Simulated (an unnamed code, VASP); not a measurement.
# Eu (linear Eu chain) in two plane-wave programs, part 2 of 2

Wanted: the spread between two codes on one cell, functional and k mesh. The structure shown is the end of the unnamed-code relaxation below.

VASP 6.6.1 and the unnamed code.

So far: The starting structure; the unnamed code: relaxation, PBE; VASP: single point, PBE.

## Step 4: Differences

Known differences besides the potentials themselves: VASP starts from the moments at which the unnamed code ended; the cutoff is 420 eV in the unnamed code and 600 eV in VASP; the unnamed code's pressure holds a Pulay correction, VASP's none; site moments are counted in spheres of each program's own size. Total energies have different zeros and are not compared.

The two programs side by side:

```tsv
quantity	unnamed code	VASP	difference
pressure (GPa)	-0.45	-0.48	+0.03
total moment (μB)	7.18	7.18	0.00
moment on Eu1 (μB)	7.12	6.76	+0.35
```

## Step 5: unnamed code: relaxation, r2SCAN

This run makes the geometry at which the two programs are then compared. The cell compared in this pair holds 199.13 Å³, against 246.57 Å³ for the pair before.

The structure compared here is the end of the unnamed-code relaxation.

input.yaml reads:

```yaml
crystal:
  lattice:
    - [7.5, 0.0, 0.0]
    - [0.0, 7.5, 0.0]
    - [0.0, 0.0, 3.6828]
  atoms:
    - { symbol: Eu, position: [0.5, 0.5, 0.0], spin: 7.0 }
magnetization:
  spin_polarized: true
kpoints:
  mp_grid: { grid: [1, 1, 22] }
scf:
  occupations: { method: fermi_dirac, width: 0.05 }
hamiltonian:
  xc: r2scan
relax:
  cell: { fix: [a, b, alpha, beta, gamma] }
  max_steps: 60
```

The run is started by

```
dft run input.yaml --threads 4 --pin off --max-ram 8192MiB --backend cpu --events-out ev --progress --plain --runs-dir out
```

Numbers of over 12 decimals in the logs are rounded to 6 here.

Output:

```text
[...]
Crystal: 1 atoms, lattice volume = 207.157 Å³
Basis set: ecut = 500 eV, 5309 PW (Γ), exchange–correlation on 240×240×108 points (64 copies of the dense FFT grid, shifted against one another)
Bands: 16, of which v1, the nominal top of the filled ones, is band 9 counted from 1 (8 counted from 0)
Symmetry: 16 space group operations
[...]
-0.657225       0.000000       0.000000
        0.000000      -0.657225       0.000000
        0.000000       0.000000      -0.000678
  P = ⅓ Tr σ = -0.4384 GPa (-4.384 kbar)
--- Relaxed structure (5 steps of the walk, 5 accepted, 1 SCFs on fresh bases) ---
[...]
cell:  # Å, volume = 199.1326 Å³
    - [7.5, 0.0, 0.0]
    - [0.0, 7.5, 0.0]
    - [0.0, 0.0, 3.540136]
  atoms:
    - { symbol: Eu, position: [0.5, 0.5, 0.0] }
[key lines of the parts left out:]
SCF converged after 11 iterations
Magnetization: 7.8310 μB (12.4155 up, 4.5845 down)
Free energy (F): -8778.706233 eV
Fermi energy:    -0.063583 eV
```

Elapsed: 29 s, on 4 threads of Arm Neoverse V2, shared host.

## Step 6: VASP: single point, r2SCAN

The same cell, functional, mesh and smearing now go to VASP, with its own data sets.

INCAR reads:

```
SYSTEM = Eu
PREC = Accurate
ENCUT = 800
EDIFF = 1E-06
NELM = 200
ISMEAR = -1
SIGMA = 0.05
LREAL = .FALSE.
ALGO = Normal
METAGGA = R2SCAN
LASPH = .TRUE.
NBANDS = 20
ISPIN = 2
MAGMOM = 7.36
LMAXMIX = 6
AMIX = 0.2
BMIX = 1E-04
AMIX_MAG = 0.8
BMIX_MAG = 1E-04
LORBIT = 11
LWAVE = .FALSE.
LCHARG = .FALSE.
ISIF = 2
GGA_COMPAT = .FALSE.
LMIXTAU = .TRUE.
KPAR = 2
```

POSCAR reads:

```
Eu
1.0
    7.5000000000      0.0000000000      0.0000000000
    0.0000000000      7.5000000000      0.0000000000
    0.0000000000      0.0000000000      3.5401359871
Eu
1
Direct
    0.5000000000      0.5000000000      0.0000000000
```

KPOINTS reads:

```
Automatic mesh
0
Gamma
1 1 22
0 0 0
```

PAW data sets: Eu (PBE family, release 64).

The run is started by

```
mpirun -np 2 vasp_std
```

Output:

```text
[banner, memory and clock lines left out]
running    2 mpi-ranks, on    1 nodes
[...]
|                                                                             |
|               ----> ADVICE to this user running VASP <----                  |
|                                                                             |
|     You enforced a specific xc type in the INCAR file but a different       |
|     [... a line on the potential file left out ...]
|     I HOPE YOU KNOW WHAT YOU ARE DOING!                                     |
|                                                                             |

 LDA part: xc-table for (None), standard interpolation
 POSCAR, INCAR and KPOINTS ok, starting setup
[...]
entering main loop
       N       E                     dE             d eps       ncg     rms          rms(c)
DAV:   1     0.167048518558E+03    0.16705E+03   -0.70610E+03  1056   0.233E+03
DAV:   2     0.148380098989E+02   -0.15221E+03   -0.13015E+03  1540   0.336E+02
DAV:   3    -0.341305827101E+02   -0.48969E+02   -0.48040E+02  1648   0.138E+02
DAV:   4    -0.397553542372E+02   -0.56248E+01   -0.55833E+01  1904   0.442E+01
[...]
DAV:  20    -0.381842383748E+02   -0.23834E-05   -0.26111E-05  1188   0.264E-02    0.785E-02
DAV:  21    -0.381842394905E+02   -0.11157E-05   -0.96571E-06  1452   0.377E-02    0.595E-02
DAV:  22    -0.381842388926E+02    0.59797E-06   -0.33837E-06  1216   0.101E-02
   1 F= -.38184239E+02 E0= -.38179720E+02  d E =-.903689E-02  mag=     7.8314
```

From OUTCAR (step 6):

```text
  Total       -0.8250340     -0.8250340     -0.1414113      0.0000000      0.0000000      0.0000000
  in kB       -6.6380415     -6.6380415     -1.1377645      0.0000000      0.0000000      0.0000000
  external PRESSURE =      -4.8046159 kB  Pullay stress =       0.0000000 kB

 POSITION                                       TOTAL-FORCE (eV/Angst)
 -----------------------------------------------------------------------------------
      3.75000      3.75000      0.00000         0.000000      0.000000      0.000000
 -----------------------------------------------------------------------------------
    total drift:                               -0.000000      0.000000      0.000000

  FREE ENERGIE OF THE ION-ELECTRON SYSTEM (eV)
  ---------------------------------------------------
  free  energy   TOTEN  =       -38.1842388926 eV

  energy  without entropy=      -38.1752019979  energy(sigma->0) =      -38.17972045

 magnetization (x)
# of ion       s       p       d       f       tot
--------------------------------------------------
    1        0.012  -0.177   0.270   6.770   6.874

[... 1 part as in an earlier step ...]

[... 2 further parts left out ...]
[key lines of the parts left out:]
E-fermi :  -1.5533
```

SCAN-type functionals tend to overstate the moments of itinerant magnets.

## Step 7: Side by side

What differs besides the data sets and the points named for the pairs above, as far as they apply: VASP keeps PBE cores, the unnamed code makes them for the functional; the cutoff is 500 eV in the unnamed code and 800 eV in VASP. Total energies have different zeros and are not compared.

Compared:

```tsv
quantity	unnamed code	VASP	difference
pressure (GPa)	-0.44	-0.48	+0.04
total moment (μB)	7.83	7.83	0.00
moment on Eu1 (μB)	7.37	6.87	+0.49
```

VASP's last cycles still show a density residual of 6e-03, so its state may not be settled.

## Step 8: Results

```
difference in total moment (single point, PBE)    : 0.0013 μB
difference in total moment (single point, r2SCAN) : -4.1e-4 μB
```

The difference in total moment is 0.0013 μB (single point, PBE). How closely two codes agree says nothing of how well the functional describes the real material.

[Lines on the potential files, build, host, timing and source positions are cut from VASP's logs without a mark.]

[Logs are printed without paths, hosts, clocks, repeated set-up lines and the standing remarks that a program may print on its own settings, such as how far it seeks lower states.]

[Hosts, paths, dates, database ids (printed as entryN), source tags and the programs' standing remarks are cut or masked in the printed files.]

[VASP runs that did not converge can be left out without a line of their own.]
